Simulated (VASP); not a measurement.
A cell of Tl (hcp) near equilibrium:

```
Tl
1.0
    1.79167    -3.10326     0.00000
    1.79167     3.10326     0.00000
    0.00000     0.00000     5.63897
Tl
2
Direct
  0.33333   0.66667   0.25000
  0.66667   0.33333   0.75000
```

Level of theory: PBE GGA, VASP's PBE PAW potentials (set 64) (plane waves; VASP 6.6.1).

| run | ΔE (meV/atom) | σxx | σyy | σzz | largest shear component, with its sign (GPa) | largest force (eV/Å) |
|---|---|---|---|---|---|---|
| as it is | 0.0 | 0.16 | 0.16 | -0.07 | 0.00 | 0.000 |
| after one change | 0.4 | 0.17 | 0.17 | -0.06 | 0.00 | 0.065 |
Stress is in GPa, positive when the cell is compressed.

Q: What was changed between the two runs?
(A) biaxial strain of -3.0 % in the xz plane with the ions relaxed
(B) atom 2 (Tl) moved by -0.025 Å along z
(C) biaxial strain of +4.0 % in the xz plane

A: B, atom 2 (Tl) moved by -0.025 Å along z

The compound is Tl in the hcp structure.
